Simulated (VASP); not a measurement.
Computed with r2SCAN meta-GGA, VASP's PBE PAW potentials (set 64) (plane waves; VASP).

The input files of a VASP run:

INCAR:
```
! general
SYSTEM  = FeS2
PREC    = Accurate
ENCUT   = 400
LREAL   = .FALSE.
LASPH   = .TRUE.
NBANDS  = 144

! electronic loop
EDIFF   = 1E-7
NELM    = 100
ALGO    = Normal
LMAXMIX = 4
LMIXTAU = .TRUE.

! smearing
ISMEAR  = 0
SIGMA   = 0.01

! functional
METAGGA = R2SCAN

! output
LWAVE   = .FALSE.
LCHARG  = .FALSE.
NEDOS   = 1001

! other
LOPTICS = .TRUE.
LPEAD   = .TRUE.
CSHIFT  = 0.1
```

**KPOINTS**
```
Regular mesh
0
G
 9 9 9
0 0 0
```

**POSCAR**
```
FeS2
5.4012240
  0.9999999485   0.0000000000   0.0000000000
  0.0000000000   0.9999999485   0.0000000000
  0.0000000000   0.0000000000   0.9999999485
Fe S
4 8
Cartesian
  0.0000000000   0.4999999742   0.4999999742
  0.4999999742   0.0000000000   0.4999999742
  0.0000000000   0.0000000000   0.0000000000
  0.4999999742   0.4999999742   0.0000000000
  0.6145377891   0.8854621336   0.1145378149
  0.1145378149   0.6145377891   0.8854621336
  0.6145377891   0.6145377891   0.6145377891
  0.3854621593   0.3854621593   0.3854621593
  0.8854621336   0.1145378149   0.6145377891
  0.8854621336   0.3854621593   0.1145378149
  0.1145378149   0.8854621336   0.3854621593
  0.3854621593   0.1145378149   0.8854621336
```

POTCAR, in this order: Fe S (PBE.64 set). Program: vasp_std.

### Question
What will the output report for the number of irreducible k-points (NKPTS), largest plane-wave count, number of space-group operations, FFT grid (NGX, NGY, NGZ)?

### Answer

| Quantity | Value |
|---|---|
| number of irreducible k-points (NKPTS) | 45 |
| largest plane-wave count | 2897 |
| number of space-group operations | 24 |
| FFT grid (NGX, NGY, NGZ) | 36 × 36 × 36 |

The compound is FeS2 in the pyrite structure. It was relaxed first. The run is not spin-polarised, so no magnetic state was tried.
